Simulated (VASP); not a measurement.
CsPbCl₃ (cubic perovskite) is relaxed at rising pressure, each step from the one before. Symmetry mostly holds the structure type, and other phases were not tried. The mesh follows the cell, and a change of mesh leaves a small step in the series.

Input:

```
CsPbCl3
1.0
    5.62048     0.00000     0.00000
    0.00000     5.62048     0.00000
    0.00000     0.00000     5.62048
Cs Pb Cl
1 1 3
Direct
  0.00000   0.00000   0.00000
  0.50000   0.50000   0.50000
  0.50000   0.00000   0.50000
  0.00000   0.50000   0.50000
  0.50000   0.50000   0.00000
```

Calculation: PBEsol GGA, VASP's PBE PAW potentials (set 64) (plane waves; VASP 6.6.1). Numerical set-up: 500 eV cut-off, Γ-centred meshes as in the table, Gaussian smearing of 0.050 eV up to 10 GPa and first-order Methfessel–Paxton smearing of 0.1 eV from 20 GPa, potentials Cs_sv Pb_d Cl.

| P (GPa) | V (Å³/atom) | H − H(0) (eV/atom) | space group | k-mesh |
|---|---|---|---|---|
| 0 | 35.51 | 0.000 | Pm-3m | 4×4×4 |
| 5 | 30.86 | 1.029 | Pm-3m | 4×4×4 |
| 10 | 28.26 | 1.949 | Pm-3m | 4×4×4 |
| 20 | 24.91 | 3.584 | Pm-3m | 6×6×6 |
| 30 | 22.91 | 5.073 | Pm-3m | 6×6×6 |
| 45 | 20.78 | 7.101 | Pm-3m | 7×7×7 |

Pressures at which the relaxation failed are left out.

The compound is CsPbCl3 in the cubic perovskite structure, the ideal cubic form; the compound distorts at low or room temperature.
